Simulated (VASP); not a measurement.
OSZICAR of a VASP run on CdI2 (space group P-3m1, a five-layer polytype with 15 atoms in the cell):

**OSZICAR**
```
       N       E                     dE             d eps       ncg     rms          rms(c)
DAV:   1     0.691295191327E+03    0.69130E+03   -0.41499E+04  1256   0.918E+02
DAV:   2     0.205463498043E+02   -0.67075E+03   -0.65245E+03  1478   0.247E+02
DAV:   3    -0.279647301577E+02   -0.48511E+02   -0.48223E+02  1392   0.664E+01
DAV:   4    -0.290713578988E+02   -0.11066E+01   -0.11053E+01  1546   0.997E+00
DAV:   5    -0.290860462739E+02   -0.14688E-01   -0.14684E-01  1400   0.129E+00    0.159E+01
DAV:   6    -0.275678947431E+02    0.15182E+01   -0.30047E+00  1390   0.919E+00    0.134E+01
DAV:   7    -0.275626022119E+02    0.52925E-02   -0.26120E+00  1340   0.525E+00    0.174E+00
DAV:   8    -0.274361102944E+02    0.12649E+00   -0.60075E-01  1314   0.384E+00    0.222E+00
DAV:   9    -0.274374581929E+02   -0.13479E-02   -0.33791E-02  1440   0.533E-01    0.153E+00
DAV:  10    -0.274370501212E+02    0.40807E-03   -0.63036E-03  1388   0.395E-01    0.772E-01
DAV:  11    -0.274351744848E+02    0.18756E-02   -0.32293E-03  1352   0.235E-01    0.401E-01
DAV:  12    -0.274350040081E+02    0.17048E-03   -0.10257E-03  1400   0.101E-01    0.125E-01
DAV:  13    -0.274349830429E+02    0.20965E-04   -0.66723E-05  1576   0.253E-02    0.520E-02
DAV:  14    -0.274349721695E+02    0.10873E-04   -0.77913E-05  1376   0.395E-02    0.283E-02
DAV:  15    -0.274349734989E+02   -0.13294E-05   -0.71149E-06  1336   0.915E-03    0.337E-02
DAV:  16    -0.274349727079E+02    0.79096E-06   -0.31633E-07   776   0.253E-03
   1 F= -.27434973E+02 E0= -.27434973E+02  d E =-.596762E-13
```

**Question.** Which electronic solver shows in the log?

**Answer.** It is blocked Davidson (ALGO = Normal, or the opening steps of other solvers). The INCAR had ALGO = Normal.

**Question.** Can the final energy be trusted as converged?

**Answer.** Self-consistency was reached. It stopped with EDIFF = 1E-6, NELM = 100 (PBE GGA, plane waves, VASP's PBE PAW potentials (set 64)).

The structure comes from a computed database's CdI2 entry; how it stands against other phases isn't given here. The cell was not relaxed at this level.
